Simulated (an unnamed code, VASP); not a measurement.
# ZnO (ZnO, wurtzite, strained to AlN (10-10)) in two plane-wave programs, part 2 of 2

One calculation is typed for both programs; each brings its own data sets. How far apart do they land? The cell is generated by rule, not measured, and may not be a known phase. Of the first pair: The structure shown is the start of the unnamed-code relaxation below; VASP solves that cell, so the two are compared at the walk's first step.

VASP 6.6.1 and the unnamed code.

So far: Set-up; the unnamed code: relaxation, PBE; VASP: single point, PBE, start cell, pair 1.

## Step 3: VASP: single point, PBE, start cell, pair 1 (continued)

Level of this step: PBE; plane waves and PAW (Zn, O); invented cell (VASP).

Numbers of over 12 decimals in the logs are rounded to 6 here.

From OUTCAR (step 3):

```text
ion  position               nearest neighbor table
   1  0.000  0.000  1.000-   5 1.90   6 1.92   6 1.92   8 2.00
   2  0.500  0.500  0.167-   6 1.90   5 1.92   5 1.92   7 2.00
   3  0.500  0.000  0.500-   7 1.90   8 1.92   8 1.92   6 2.00
   4  0.000  0.500  0.667-   8 1.90   7 1.92   7 1.92   5 2.00
   5  0.000  0.382  1.000-   1 1.90   2 1.92   2 1.92   4 2.00
   6  0.500  0.882  0.167-   2 1.90   1 1.92   1 1.92   3 2.00
   7  0.500  0.382  0.500-   3 1.90   4 1.92   4 1.92   2 2.00
   8  0.000  0.882  0.667-   4 1.90   3 1.92   3 1.92   1 2.00

  LATTYP: Found a simple orthorhombic cell.
 ALAT       =     3.1120000000
 B/A-ratio  =     1.6008997429
 C/A-ratio  =     1.8472612468

 Subroutine GETGRP returns: Found  4 space group operations
 (whereof  2 operations were pure point group operations)

The static configuration has the point symmetry C_1h.
 The point group associated with its full space group is C_2v.

 Found     96 irreducible k-points:

   k-points           NKPTS =     96   k-points in BZ     NKDIM =     96   number of bands    NBANDS=     44

   dimension x,y,z NGX =    24 NGY =   40 NGZ =   48
   dimension x,y,z NGXF=    48 NGYF=   80 NGZF=   96

   ENCUT  =  520.0 eV  38.22 Ry    6.18 a.u.   5.79  9.26 10.69*2*pi/ulx,y,z

   NELECT =      72.0000    total number of electrons

 k-points in reciprocal lattice and weights: Automatic mesh
   0.00000000  0.00000000  0.00000000       0.003
   0.10000000  0.00000000  0.00000000       0.006
   0.20000000  0.00000000  0.00000000       0.006
   0.30000000  0.00000000  0.00000000       0.006
   0.40000000  0.00000000  0.00000000       0.006
   0.50000000  0.00000000  0.00000000       0.003
   0.00000000  0.16666667  0.00000000       0.006
   0.10000000  0.16666667  0.00000000       0.011
   0.20000000  0.16666667  0.00000000       0.011
[...]
0.40000000  0.50000000  0.50000000       0.006
   0.50000000  0.50000000  0.50000000       0.003

 average (electrostatic) potential at core
       1 -35.2947       2 -35.2947       3 -35.2947       4 -35.2947       5 -72.7524
       6 -72.7524       7 -72.7524       8 -72.7524

 E-fermi :   2.3015

 k-point     1 :       0.0000    0.0000    0.0000
  band No.  band energies     occupation
    ...
     32       0.9458      2.00000
     33       1.1288      2.00000
     34       1.6813      2.00000
     35       1.7508      2.00000
     36       1.8997      2.00000
     37       2.7032      0.00000
     38       7.0919      0.00000
     39       7.9332      0.00000
     40       8.7488      0.00000
     41       9.5883      0.00000
    ...

 k-point     2 :       0.1000    0.0000    0.0000
  band No.  band energies     occupation
    ...
     32       0.6678      2.00000
     33       0.9500      2.00000
     34       1.4003      2.00000
     35       1.6230      2.00000
     36       1.6975      2.00000
     37       3.3152      0.00000
     38       7.4097      0.00000
     39       8.2002      0.00000
     40       8.9478      0.00000
     41       9.6121      0.00000
    ...

 k-point     3 :       0.2000    0.0000    0.0000
  band No.  band energies     occupation
    ...
     32       0.1557      2.00000
     33       0.5693      2.00000
     34       0.8440      2.00000
     35       1.4435      2.00000
     36       1.5323      2.00000
     37       4.2975      0.00000
     38       8.2002      0.00000
     39       8.8188      0.00000
     40       9.2786      0.00000
     41       9.6782      0.00000
    ...

  Total       12.0469516     13.7333268      4.8134024      0.0000000      0.0000000      0.0000000
  in kB      216.5591454    246.8738656     86.5269784      0.0000000      0.0000000      0.0000000
  external PRESSURE =     183.3199964 kB  Pullay stress =       0.0000000 kB

  energy-cutoff  :      520.00
  volume of cell :       89.13
      direct lattice vectors                 reciprocal lattice vectors
     3.112000000  0.000000000  0.000000000     0.321336761  0.000000000  0.000000000
     0.000000000  4.982000000  0.000000000     0.000000000  0.200722601  0.000000000
     0.000000000  0.000000000  5.748677000     0.000000000  0.000000000  0.173953068

 POSITION                                       TOTAL-FORCE (eV/Angst)
 -----------------------------------------------------------------------------------
      0.00000      0.00000      5.74868         0.000000     -0.404127     -0.600321
      1.55600      2.49100      0.95811        -0.000000     -0.404127      0.600321
      1.55600      0.00000      2.87434        -0.000000     -0.404127     -0.600321
      0.00000      2.49100      3.83245         0.000000     -0.404127      0.600321
      0.00000      1.90312      5.74868         0.000000      0.404127     -0.664466
      1.55600      4.39412      0.95811         0.000000      0.404127      0.664466
      1.55600      1.90312      2.87434         0.000000      0.404127     -0.664466
      0.00000      4.39412      3.83245         0.000000      0.404127      0.664466
 -----------------------------------------------------------------------------------
    total drift:                                0.000000     -0.001079      0.000025

  FREE ENERGIE OF THE ION-ELECTRON SYSTEM (eV)
  ---------------------------------------------------
  free  energy   TOTEN  =       -35.0262123181 eV

  energy  without entropy=      -35.0262123181  energy(sigma->0) =      -35.02621232

 total charge
# of ion       s       p       d       tot
------------------------------------------
    1        0.478   0.550   9.932  10.960
    2        0.478   0.550   9.932  10.960
    3        0.478   0.550   9.932  10.960
    4        0.478   0.550   9.932  10.960
    5        1.550   3.498   0.000   5.048
    6        1.550   3.498   0.000   5.048
    7        1.550   3.498   0.000   5.048
    8        1.550   3.498   0.000   5.048
--------------------------------------------------
tot          8.111  16.194  39.726  64.031

[... 3 further parts left out ...]
```

The run ends at a pressure of 18.33 GPa, with forces up to 0.78 eV/Å.

## Step 4: Comparison

Known differences besides the potentials themselves: fixed occupations in the unnamed code, narrow Gaussian smearing in VASP; the cutoff is 420 eV in the unnamed code and 520 eV in VASP. Total energies have different zeros and are not compared.

Forces (eV/Å; atoms numbered as in POSCAR):

```csv
atom,"unnamed code x, y, z","VASP x, y, z"
Zn1,"0.000, -0.380, -0.563","0.000, -0.404, -0.600"
Zn2,"0.000, -0.380, 0.563","0.000, -0.404, 0.600"
Zn3,"0.000, -0.380, -0.563","0.000, -0.404, -0.600"
Zn4,"0.000, -0.380, 0.563","0.000, -0.404, 0.600"
O5,"0.000, 0.380, -0.626","0.000, 0.404, -0.664"
O6,"0.000, 0.380, 0.626","0.000, 0.404, 0.664"
O7,"0.000, 0.380, -0.626","0.000, 0.404, -0.664"
O8,"0.000, 0.380, 0.626","0.000, 0.404, 0.664"
```

The forces differ by 26 meV/Å r.m.s., which is 5.9 % of the r.m.s. force of 0.434 eV/Å (both taken over all components).

## Step 5: unnamed code: relaxation, PBE

This run makes the geometry at which the two programs are then compared. The cell compared in this pair holds 93.40 Å³, against 89.13 Å³ for the pair before.

The structure compared here is the end of the unnamed-code relaxation.

This is the run of step 2 again, met here at its other cell.

## Step 6: VASP: single point, PBE, cell relaxed in part, pair 2

The same cell, functional and mesh now go to VASP, with its own data sets.

INCAR

```
SYSTEM = ZnO
PREC = Accurate
ENCUT = 600
EDIFF = 1E-06
NELM = 120
ISMEAR = 0
SIGMA = 0.01
LREAL = .FALSE.
ALGO = Normal
GGA = PE
NBANDS = 44
LORBIT = 11
LWAVE = .FALSE.
LCHARG = .FALSE.
ISIF = 2
LASPH = .TRUE.
GGA_COMPAT = .FALSE.
EFERMI = MIDGAP
KPAR = 4
```

POSCAR

```
ZnO
1.0
    3.1120000000      0.0000000000      0.0000000000
    0.0000000000      4.9820000000      0.0000000000
    0.0000000000      0.0000000000      6.0242510938
Zn O
4 4
Direct
    0.0000000000      0.9916515780      0.9932548729
    0.5000000000      0.4916515780      0.1734117938
    0.5000000000      0.9916515780      0.4932548729
    0.0000000000      0.4916515780      0.6734117938
    0.0000000000      0.3903484220      0.9892931154
    0.5000000000      0.8903484220      0.1773735513
    0.5000000000      0.3903484220      0.4892931154
    0.0000000000      0.8903484220      0.6773735513
```

KPOINTS

```
Automatic mesh
0
Gamma
10 6 6
0 0 0
```

The projector-augmented-wave data sets are Zn and O (PBE family, release 64).

On the command line:

```
> mpirun -np 4 vasp_std
```

The log of the run:

```text
[... set-up lines as in an earlier step ...]
 entering main loop
       N       E                     dE             d eps       ncg     rms          rms(c)
DAV:   1     0.813415277815E+03    0.81342E+03   -0.38732E+04  8464   0.265E+03
DAV:   2     0.890778452834E+02   -0.72434E+03   -0.69404E+03  8560   0.592E+02
DAV:   3    -0.347635440894E+02   -0.12384E+03   -0.12137E+03  8968   0.218E+02
DAV:   4    -0.418212607032E+02   -0.70577E+01   -0.70045E+01  9920   0.540E+01
[...]
DAV:  14    -0.353751153695E+02    0.27435E-04   -0.61697E-05 11568   0.795E-02    0.827E-03
DAV:  15    -0.353751158140E+02   -0.44452E-06   -0.20897E-05  8752   0.282E-02    0.158E-03
DAV:  16    -0.353751158687E+02   -0.54682E-07   -0.24460E-07  4620   0.315E-03
   1 F= -.35375116E+02 E0= -.35375116E+02  d E =0.000000E+00
```

OUTCAR, selected parts (step 6):

```text
  Total        5.7328052      6.0950598      0.6358331      0.0000000      0.0000000      0.0000000
  in kB       98.3402691    104.5543671     10.9070512      0.0000000      0.0000000      0.0000000
  external PRESSURE =      71.2672292 kB  Pullay stress =       0.0000000 kB

 POSITION                                       TOTAL-FORCE (eV/Angst)
 -----------------------------------------------------------------------------------
      0.00000      4.94041      5.98362         0.000000     -0.011380     -0.011187
      1.55600      2.44941      1.04468         0.000000     -0.011380      0.011187
      1.55600      4.94041      2.97149        -0.000000     -0.011380     -0.011187
      0.00000      2.44941      4.05680         0.000000     -0.011380      0.011187
      0.00000      1.94472      5.95975         0.000000      0.011380     -0.011924
      1.55600      4.43572      1.06854         0.000000      0.011380      0.011924
      1.55600      1.94472      2.94762         0.000000      0.011380     -0.011924
      0.00000      4.43572      4.08067         0.000000      0.011380      0.011924
 -----------------------------------------------------------------------------------
    total drift:                                0.000000     -0.004445      0.000056

  FREE ENERGIE OF THE ION-ELECTRON SYSTEM (eV)
  ---------------------------------------------------
  free  energy   TOTEN  =       -35.3751158687 eV

  energy  without entropy=      -35.3751158687  energy(sigma->0) =      -35.37511587

[... 1 part as in an earlier step ...]

[... 2 further parts left out ...]
[key lines of the parts left out:]
E-fermi :   1.7957
```

The run ends at a pressure of 7.13 GPa, with forces up to 0.016 eV/Å.

## Step 7: Comparison

What differs besides the data sets and the points named for the pairs above, as far as they apply: the cutoff is 420 eV in the unnamed code and 600 eV in VASP; the unnamed code's pressure holds a Pulay correction, VASP's none. Total energies have different zeros and are not compared.

The two programs side by side:

```csv
quantity,unnamed code,VASP,difference
pressure (GPa),6.19,7.13,-0.94
gap on the k mesh (eV),0.720,0.705,+0.015
```

The largest component of a force difference here is 13 meV/Å. A gap on the mesh is an upper bound, since the band edges may lie between its points.

## Step 8: Outcome

| Quantity | Value |
| --- | --- |
| r.m.s. force difference (single point, PBE, start cell, pair 1) | 5.9 % of the r.m.s. force |
| difference in gap on the k mesh (single point, PBE, cell relaxed in part, pair 2) | 0.015 eV |
| r.m.s. force difference (single point, PBE, cell relaxed in part, pair 2) | 9.5 meV/Å |
| difference in pressure (single point, PBE, cell relaxed in part, pair 2) | -0.94 GPa |

In words: The r.m.s. force difference is 5.9 % of the r.m.s. force (single point, PBE, start cell, pair 1), beyond the 3 % picked in this series as the mark of a large difference. What causes the difference of the single point, PBE, start cell, pair 1 pair stays open here. How closely two codes agree says nothing of how well the functional describes the real material.

[Lines on the potential files, build, host, timing and source positions are cut from VASP's logs without a mark.]

[Logs are printed without paths, hosts, clocks, repeated set-up lines and the standing remarks that a program may print on its own settings, such as how far it seeks lower states.]

[Hosts, paths, dates, database ids (printed as entryN), source tags and the programs' standing remarks are cut or masked in the printed files.]

[VASP runs that did not converge can be left out without a line of their own.]
